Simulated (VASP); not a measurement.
Computed with PBE GGA, VASP's PBE PAW potentials (set 64) (plane waves; VASP).

VASP ran on this input.

**KPOINTS**
```
kpoints
0
gamma
  15 15 15
0 0 0
```

**INCAR**
```
LASPH = .TRUE.
GGA = PE   # PBE
LCHARG = .FALSE.
ISIF = 3
EDIFF = 1E-6   # SCF stop (eV)
ALGO = Normal
EDIFFG = -0.02
ENCUT = 620
IBRION = 2
LWAVE = .FALSE.
LREAL = .FALSE.   # projection in real space or not
ISMEAR = 1
PREC = Accurate
SYSTEM = TiC
NSW = 40
PSTRESS = 100   # kbar
SIGMA = 0.1   # width (eV)
NELM = 100
LMAXMIX = 4   # l cut-off of mixed one-centre charges
```

File POSCAR:
```
TiC
1
    0.0000000000     2.1400035635     2.1400035635
    2.1400035635     0.0000000000     2.1400035635
    2.1400035635     2.1400035635     0.0000000000
Ti C
1 1
Direct
  0.0000000000   0.0000000000   0.0000000000
  0.5000000000   0.5000000000   0.5000000000
```

POTCAR, in this order: Ti_sv C (PBE.64 set). Program: vasp_std.

Problem. Estimate the energy per atom (σ→0, without the pV term) and band gap (on the k-mesh).

Solution. 
| Property | Value |
|---|---|
| energy per atom (σ→0) | -9343 meV/atom |
| band gap (on the k-mesh) | none (metal, semimetal or under 0.01 eV) |

### OSZICAR
```
...
DAV:   8    -0.186823217327E+02    0.29008E-01   -0.15744E-01  3044   0.559E+00    0.270E+00
DAV:   9    -0.186901494409E+02   -0.78277E-02   -0.99385E-02  3360   0.381E+00    0.830E-01
DAV:  10    -0.186870503820E+02    0.30991E-02   -0.15203E-02  3920   0.184E+00    0.483E-01
DAV:  11    -0.186862516643E+02    0.79872E-03   -0.45821E-03  3180   0.104E+00    0.954E-02
DAV:  12    -0.186862139009E+02    0.37763E-04   -0.40521E-04  3100   0.330E-01    0.271E-02
DAV:  13    -0.186861989920E+02    0.14909E-04   -0.31629E-05  4260   0.861E-02    0.747E-03
DAV:  14    -0.186861980019E+02    0.99008E-06   -0.11598E-06  1952   0.128E-02
   1 F= -.17462814E+02 E0= -.17462726E+02  d E =-.174628E+02
```

The compound is TiC in the rock salt structure. It was relaxed first under an external pressure of 10 GPa. F and E0 in the last line of OSZICAR include the pV term of that pressure; the energy per atom in the table doesn't.
